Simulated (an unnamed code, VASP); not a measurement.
# Cross-check of Ta9Te7Se11 (TaSe1.2Te0.8, 1T polymorph) between VASP and the unnamed code, part 2 of 3

Wanted: the spread between two codes on one cell, functional and k mesh. The cell is invented: As first built, before any earlier steps moved the atoms or strained the cell (in the runner's words): 3x3x1 conventional cells of the TaSe2 type (27 atoms: 11 Se, 7 Te, 9 Ta); Se/Te share their sites, the best of 600 random draws by like-pair counts in two shells; start lattice of TaSe2; atoms moved at random by 0.02 A. It may not be a known or stable phase. Of the first pair: The structure shown is the start of the unnamed-code relaxation below; VASP solves that cell, so the two are compared at the walk's first step.

VASP 6.6.1 and the unnamed code.

So far: The starting structure; the unnamed code: relaxation, PBE.

### Step 3. VASP: single point, PBE, start cell, pair 1

Level of this step: PBE; plane waves and PAW (Se, Te, Ta_pv); invented cell (VASP).

The same cell, functional, mesh and smearing now go to VASP, with its own data sets.

Lines of VASP's logs that name or quote its potential files are left out.

Input file INCAR:

```
SYSTEM = Ta9Te7Se11
PREC = Accurate
ENCUT = 400
EDIFF = 1E-06
NELM = 120
ISMEAR = 1
SIGMA = 0.15
LREAL = .FALSE.
ALGO = Normal
GGA = PE
NBANDS = 124
LASPH = .TRUE.
LORBIT = 11
LWAVE = .FALSE.
LCHARG = .FALSE.
ISIF = 2
GGA_COMPAT = .FALSE.
KPAR = 4
```

Input file POSCAR:

```
Ta9Te7Se11
1.0
   10.7156100000     -0.0293000000      0.0047100000
   -5.3831800000      9.3156200000      0.1508300000
    0.0029500000      0.1108700000      7.3015800000
Se Te Ta
11 7 9
Direct
    0.1024467450      0.5517993473      0.2223203170
    0.2239168310      0.7905399694      0.7503455702
    0.1145207056      0.8875624655      0.2539983895
    0.5535528435      0.1146040641      0.7721763009
    0.4384661982      0.2058505341      0.2365085897
    0.5606891666      0.4488956701      0.7999162127
    0.4414108507      0.8914197831      0.2327534738
    0.8913742882      0.1107070056      0.7920345582
    0.7709336879      0.2124582115      0.2291728407
    0.8891751604      0.4561282744      0.8021570889
    0.7830683184      0.8934657240      0.2142755832
    0.2268962861      0.1111676588      0.7130188124
    0.1047299023      0.2127007721      0.2582215171
    0.2297871086      0.4526277540      0.7686894971
    0.4400317430      0.5516880130      0.2126548429
    0.5578038411      0.7808488985      0.7599173473
    0.7819700484      0.5478260645      0.2577097444
    0.9023273730      0.7874727034      0.7183343236
    0.0228720841      0.9906852596      0.9995736833
    0.9849248862      0.3230452785      0.9965837647
    0.0230779935      0.7018719176      0.0027429627
    0.3167294922      0.9927020337      0.9979728985
    0.3226838401      0.2941948047      0.9997982295
    0.3147715419      0.6930826142      0.0065711497
    0.6543691650      0.0053808387      0.0004254325
    0.6512540753      0.3153516938      0.0034743298
    0.7069093356      0.6876931546      0.0038273495
```

Input file KPOINTS:

```
Automatic mesh
0
Gamma
3 3 4
0 0 0
```

Potentials, in the order of the species: Se, Te and Ta_pv (PBE family, release 64).

On the command line:

```bash
> mpirun -np 4 vasp_std
```

Numbers of over 12 decimals in the logs are rounded to 6 here.

The program printed:

```text
[banner, memory and clock lines left out]
running    4 mpi-ranks, on    1 nodes
 distrk:  each k-point on    1 cores,    4 groups
 distr:  one band on    1 cores,    1 groups

 POSCAR found type information on POSCAR SeTeTa
 POSCAR found :  3 types and      27 ions
|                                                                             |
|               ----> ADVICE to this user running VASP <----                  |
|                                                                             |
|     You have a (more or less) 'large supercell' and for larger cells it     |
|     might be more efficient to use real-space projection operators.         |
|     Therefore, try LREAL= Auto in the INCAR file.                           |
|     Mind: For very accurate calculation, you might also keep the            |
|     reciprocal projection scheme (i.e. LREAL=.FALSE.).                      |
|                                                                             |

 LDA part: xc-table for (Slater+PW92), standard interpolation
 POSCAR, INCAR and KPOINTS ok, starting setup
 FFT: planning ... GRIDC
 FFT: planning ... GRID_SOFT
 FFT: planning ... GRID
 WAVECAR not read
 entering main loop
       N       E                     dE             d eps       ncg     rms          rms(c)
DAV:   1     0.146110098346E+04    0.14611E+04   -0.84933E+04  5400   0.121E+03
DAV:   2    -0.637009684389E+02   -0.15248E+04   -0.14812E+04  5648   0.302E+02
DAV:   3    -0.188180596001E+03   -0.12448E+03   -0.12118E+03  5712   0.773E+01
DAV:   4    -0.193076335810E+03   -0.48957E+01   -0.48426E+01  5672   0.151E+01
DAV:   5    -0.193291722855E+03   -0.21539E+00   -0.21498E+00  6744   0.295E+00    0.431E+01
DAV:   6    -0.185583047105E+03    0.77087E+01   -0.45609E+01  5944   0.183E+01    0.234E+01
DAV:   7    -0.184758616234E+03    0.82443E+00   -0.18381E+01  6024   0.102E+01    0.112E+01
DAV:   8    -0.183835526152E+03    0.92309E+00   -0.47155E+00  6112   0.642E+00    0.351E+00
DAV:   9    -0.183720469609E+03    0.11506E+00   -0.91561E-01  5800   0.279E+00    0.181E+00
DAV:  10    -0.183720201445E+03    0.26816E-03   -0.13738E-01  6144   0.101E+00    0.107E+00
DAV:  11    -0.183719716607E+03    0.48484E-03   -0.29550E-02  6024   0.571E-01    0.644E-01
DAV:  12    -0.183720370340E+03   -0.65373E-03   -0.16580E-02  5888   0.458E-01    0.263E-01
DAV:  13    -0.183720344874E+03    0.25466E-04   -0.31858E-03  5656   0.188E-01    0.163E-01
DAV:  14    -0.183720436217E+03   -0.91343E-04   -0.12614E-03  6144   0.972E-02    0.100E-01
DAV:  15    -0.183720532020E+03   -0.95803E-04   -0.29479E-04  5936   0.647E-02    0.469E-02
DAV:  16    -0.183720569254E+03   -0.37233E-04   -0.95203E-05  5592   0.348E-02    0.222E-02
DAV:  17    -0.183720574340E+03   -0.50864E-05   -0.16178E-05  5680   0.122E-02    0.150E-02
DAV:  18    -0.183720576398E+03   -0.20582E-05   -0.26513E-06  3688   0.561E-03    0.102E-02
DAV:  19    -0.183720577777E+03   -0.13782E-05   -0.34595E-06  4296   0.492E-03    0.368E-03
DAV:  20    -0.183720578007E+03   -0.23045E-06   -0.10529E-06  3016   0.297E-03
   1 F= -.18372058E+03 E0= -.18372729E+03  d E =0.201407E-01
```

From OUTCAR (step 3):

```text
ion  position               nearest neighbor table
   1  0.102  0.552  0.222-  24 2.52  21 2.67  20 2.73
   2  0.224  0.791  0.750-  24 2.54  21 2.60  22 2.65
   3  0.115  0.888  0.254-  21 2.56  19 2.58  22 2.62
   4  0.554  0.115  0.772-  25 2.55  26 2.56  22 2.72
   5  0.438  0.206  0.237-  23 2.56  26 2.58  22 2.68
   6  0.561  0.449  0.800-  26 2.55  23 2.65  27 2.73
   7  0.441  0.891  0.233-  24 2.53  25 2.58  22 2.70
   8  0.891  0.111  0.792-  20 2.52  25 2.66  19 2.77
   9  0.771  0.212  0.229-  20 2.59  25 2.59  26 2.63
  10  0.889  0.456  0.802-  20 2.55  26 2.64  21 2.76
  11  0.783  0.893  0.214-  27 2.51  19 2.71  25 2.71
  12  0.227  0.111  0.713-  23 2.74  19 2.80  22 2.82  18 3.47
  13  0.105  0.213  0.258-  23 2.76  20 2.85  19 2.86  15 3.62
  14  0.230  0.453  0.769-  20 2.79  23 2.88  24 2.90  16 3.51
  15  0.440  0.552  0.213-  27 2.88  24 2.88  23 2.90  13 3.62
  16  0.558  0.781  0.760-  25 2.78  27 2.87  24 2.89  14 3.51  18 3.67
  17  0.782  0.548  0.258-  27 2.72  26 2.90  21 2.90
  18  0.902  0.787  0.718-  27 2.74  21 2.82  19 2.84  12 3.47  16 3.67
  19  0.023  0.991  1.000-   3 2.58  11 2.71   8 2.77  12 2.80  18 2.84  13 2.86  21 3.11  22 3.14
                            23 3.23  27 3.32
  20  0.985  0.323  0.997-   8 2.52  10 2.55   9 2.59   1 2.73  14 2.79  13 2.85  25 3.47  26 3.53

  LATTYP: Found a triclinic cell.
 ALAT       =    10.7095630881
 B/A-ratio  =     1.0005684644
 C/A-ratio  =     0.6818599633
 COS(alpha) =     0.0008019531
 COS(beta)  =     0.0278878811
 COS(gamma) =     0.4955464681

 Subroutine GETGRP returns: Found  1 space group operations
 (whereof  1 operations were pure point group operations)

The static configuration has the point symmetry C_1 .

 Found     19 irreducible k-points:

   k-points           NKPTS =     19   k-points in BZ     NKDIM =     19   number of bands    NBANDS=    124

   dimension x,y,z NGX =    70 NGY =   70 NGZ =   48
   dimension x,y,z NGXF=   140 NGYF=  140 NGZF=   96

   ENCUT  =  400.0 eV  29.40 Ry    5.42 a.u.  17.47 17.55 11.91*2*pi/ulx,y,z

   NELECT =     207.0000    total number of electrons

 k-points in reciprocal lattice and weights: Automatic mesh
   0.00000000  0.00000000  0.00000000       0.028
   0.33333333 -0.00000000  0.00000000       0.056
  -0.00000000  0.33333333  0.00000000       0.056
   0.33333333  0.33333333 -0.00000000       0.056
  -0.33333333  0.33333333 -0.00000000       0.056
   0.00000000  0.00000000  0.25000000       0.056
   0.33333333  0.00000000  0.25000000       0.056
  -0.33333333 -0.00000000  0.25000000       0.056
  -0.00000000  0.33333333  0.25000000       0.056
[...]
0.33333333  0.33333333  0.50000000       0.056
  -0.33333333  0.33333333  0.50000000       0.056

 average (electrostatic) potential at core
       1 -54.1592       2 -54.2303       3 -54.1463       4 -54.3928       5 -54.2926
       6 -54.1816       7 -54.3273       8 -54.1884       9 -54.4257      10 -54.0931
      11 -54.1283      12 -90.0632      13 -90.0083      14 -89.9584      15 -89.5016
      16 -90.0308      17 -89.9352      18 -90.0558      19 -38.9287      20 -39.7072
      21 -38.9282      22 -38.9239      23 -39.1138      24 -39.2111      25 -39.5867
      26 -39.5708      27 -39.2618

 E-fermi :   4.1858

 k-point     1 :       0.0000    0.0000    0.0000
  band No.  band energies     occupation
    ...
    100       3.5602      2.00000
    101       3.6345      2.00000
    102       3.7338      2.00017
    103       3.8702      2.01126
    104       3.9956      2.07037
    105       4.4062     -0.05802
    106       4.4900     -0.01459
    107       4.8210     -0.00000
    108       4.8319     -0.00000
    109       5.1992     -0.00000
    ...

 k-point     2 :       0.3333   -0.0000    0.0000
  band No.  band energies     occupation
    ...
    100       3.7222      2.00011
    101       3.7559      2.00039
    102       3.8187      2.00292
    103       3.8594      2.00870
    104       4.0142      2.06867
    105       4.3864     -0.06757
    106       4.4527     -0.03050
    107       4.8326     -0.00000
    108       4.9893     -0.00000
    109       5.0547     -0.00000
    ...

 k-point     3 :      -0.0000    0.3333    0.0000
  band No.  band energies     occupation
    ...
    100       3.7333      2.00017
    101       3.7907      2.00125
    102       3.8593      2.00868
    103       3.9418      2.04368
    104       3.9733      2.06227
    105       4.3618     -0.07004
    106       4.4258     -0.04616
    107       4.8927     -0.00000
    108       4.9938     -0.00000
    109       5.1704     -0.00000
    ...

  Total        0.2914246      0.4525137      0.8665624      0.0121773      0.0222438     -0.0417444
  in kB        0.6417809      0.9965343      1.9083604      0.0268170      0.0489858     -0.0919303
  external PRESSURE =       1.1822252 kB  Pullay stress =       0.0000000 kB

  energy-cutoff  :      400.00
  volume of cell :      727.53
      direct lattice vectors                 reciprocal lattice vectors
    10.715610000 -0.029300000  0.004710000     0.093469903  0.054026973 -0.000858130
    -5.383180000  9.315620000  0.150830000     0.000294777  0.107543369 -0.001633099
     0.002950000  0.110870000  7.301580000    -0.000066383 -0.002256393  0.136990947

 POSITION                                       TOTAL-FORCE (eV/Angst)
 -----------------------------------------------------------------------------------
     -1.87200      5.16200      1.70700         0.002337     -0.007954      0.026813
     -1.85400      7.44100      5.59900         0.003928     -0.005654     -0.029451
     -3.55000      8.29300      1.98900         0.000613      0.004120      0.030101
      5.31700      1.13700      5.65800        -0.000056     -0.003285     -0.031844
      3.59100      1.93100      1.76000        -0.007426      0.004979      0.033906
      3.59400      4.25400      5.91100        -0.003408      0.004524     -0.018717
     -0.06800      8.31700      1.83600        -0.008852     -0.004469      0.035893
      8.95800      1.09300      5.80400         0.004129      0.002816     -0.030589
      7.11800      1.98200      1.70900         0.010883      0.009132      0.030976
      7.07500      4.31200      5.93000         0.003401     -0.003572     -0.019048
      3.58200      8.32400      1.70300        -0.006678      0.007139      0.032245
      1.83500      1.10800      5.22400         0.003083      0.014032     -0.018784
     -0.02200      2.00700      1.91800        -0.003540      0.003572      0.014347
      0.02800      4.29500      5.68200        -0.002713     -0.004233     -0.019963
      1.74600      5.15000      1.63800         0.008212      0.006686      0.020770
      1.77600      7.34200      5.66900         0.007007     -0.000134     -0.028425
      5.43100      5.10900      1.96800        -0.001098     -0.009299      0.023134
      5.43200      7.38900      5.36800        -0.001374     -0.011800     -0.012310
     -5.08500      9.33900      7.44800        -0.003560     -0.001853      0.004296
      8.81800      3.09100      7.33000        -0.003760     -0.005139      0.001304
     -3.53100      6.53800      0.12600        -0.010816     -0.002818     -0.009755
     -1.94700      9.34900      7.43800         0.002786      0.006026     -0.000337
      1.87700      2.84200      7.34600        -0.005139     -0.001163     -0.011035
     -0.35800      6.44800      0.15400        -0.007058     -0.005012     -0.000250
      6.98300      0.03100      0.00700         0.010547     -0.017385     -0.010681
      5.28100      2.91900      0.07600         0.012085      0.018490     -0.001242
      3.87300      6.38600      0.13500        -0.003534      0.002254     -0.011355
 -----------------------------------------------------------------------------------
    total drift:                                0.000669      0.001037     -0.000329

  FREE ENERGIE OF THE ION-ELECTRON SYSTEM (eV)
  ---------------------------------------------------
  free  energy   TOTEN  =      -183.7205780070 eV

  energy  without entropy=     -183.7407187095  energy(sigma->0) =     -183.72729157

 total charge
# of ion       s       p       d       tot
------------------------------------------
    1        1.471   2.348   0.049   3.869
    2        1.475   2.335   0.060   3.870
    3        1.475   2.344   0.059   3.878
    4        1.473   2.354   0.055   3.882
    5        1.473   2.347   0.055   3.876
    6        1.470   2.346   0.050   3.865
    7        1.472   2.355   0.054   3.881
    8        1.469   2.361   0.049   3.879
    9        1.475   2.343   0.056   3.874
   10        1.467   2.372   0.045   3.884
   11        1.470   2.357   0.048   3.875
   12        1.388   1.985   0.054   3.427
   13        1.385   1.998   0.046   3.429
   14        1.383   1.991   0.043   3.418
   15        1.373   2.015   0.036   3.424
   16        1.386   1.987   0.045   3.418
   17        1.384   2.003   0.043   3.430
   18        1.388   1.985   0.053   3.425
   19        0.278   6.147   2.323   8.749
   20        0.313   6.167   2.215   8.694
   21        0.283   6.157   2.326   8.765
   22        0.272   6.152   2.343   8.767
   23        0.295   6.158   2.287   8.740
   24        0.303   6.168   2.287   8.758
   25        0.299   6.169   2.246   8.714
   26        0.301   6.173   2.245   8.719
   27        0.305   6.157   2.263   8.724
--------------------------------------------------
tot         28.525  95.274  21.434 145.233

[... 3 further parts left out ...]
```

The run ends at a pressure of 0.12 GPa, with forces up to 0.037 eV/Å.

### Step 4. Side by side

Known differences besides the potentials themselves: the data sets hold 405 valence electrons in the unnamed code (on its default PAW (the set named soft_2) files) and 207 in VASP; the cutoff is 300 eV in the unnamed code and 400 eV in VASP; the unnamed code's log warns that its cutoff lies below the recommended one. Total energies have different zeros and are not compared.

The largest component of a force difference here is 27 meV/Å.

### Step 5. The unnamed code: relaxation, PBE

This run makes the geometry at which the two programs are then compared. The cell compared in this pair holds 728.65 Å³, against 727.53 Å³ for the pair before.

The structure compared here is the end of the unnamed-code relaxation.

This is the run of step 2 again, met here at its other cell.

(Continued in part 3 of 3.)

[Lines on the potential files, build, host, timing and source positions are cut from VASP's logs without a mark.]

[Logs are printed without paths, hosts, clocks, repeated set-up lines and the standing remarks that a program may print on its own settings, such as how far it seeks lower states.]

[Hosts, paths, dates, database ids (printed as entryN), source tags and the programs' standing remarks are cut or masked in the printed files.]

[VASP runs that did not converge can be left out without a line of their own.]
